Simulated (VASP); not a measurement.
VASP runs on Sc3InN (space group Pm-3m) share one base input (PBE GGA, plane waves, VASP's PBE PAW potentials (set 64)) and change the settings named in each case.

POSCAR:
```
Sc3InN
1.0
  4.4644600000   0.0000000000   0.0000000000
  0.0000000000   4.4644600000   0.0000000000
  0.0000000000   0.0000000000   4.4644600000
Sc In N
3 1 1
Cartesian
  2.2322300000   2.2322300000   0.0000000000
  0.0000000000   2.2322300000   2.2322300000
  2.2322300000   0.0000000000   2.2322300000
  0.0000000000   0.0000000000   0.0000000000
  2.2322300000   2.2322300000   2.2322300000
```

**INCAR**
```
SYSTEM=Sc3InN
PREC=Accurate; ENCUT=520; LREAL=F
LASPH=T
EDIFF=1E-6; NELM=100; ALGO=Normal
LMAXMIX=4
ISMEAR=1; SIGMA=0.1
GGA=PE
ISIF=2
LWAVE=F; LCHARG=F
```

### KPOINTS
```
Automatic mesh
0
Gamma
6 6 6
0 0 0
```

POTCAR, in this order: Sc_sv In_d N (PBE.64 set). Program: vasp_std.

```tsv
change	E(σ→0) (eV/atom)	pressure (GPa)	−TS (eV)
base run	-7.0498	0.69	-0.0013
IVDW = 13	-7.3867	[?]	-0.0013
GGA = RP	-6.6489	3.60	-0.0015
GGA = PS	-7.4995	-3.25	-0.0009
IVDW = 12	-7.4448	[?]	-0.0013
```

Question: What belongs in the gaps?

Answer: 
- IVDW = 12, pressure (GPa): -3.00
- IVDW = 13, pressure (GPa): -2.41

Energies of different potentials or functionals have different zeros. Unless said otherwise, spin-orbit coupling is left out, though it shifts the bands of the heavy elements here.

Left out are runs that ran out of time, are held back, or changed the cell or the kind of run, fixed moments of cells without a moment, rows past the twelfth, gaps on odd meshes, pressures of charged cells and columns that move by less than the noise.

The structure comes from a computed database's Sc3InN entry (Pm-3m); how it stands against other phases isn't given here. The cell was not relaxed at this level. The electron count is odd and the run is not spin-polarised, which forces a metal.
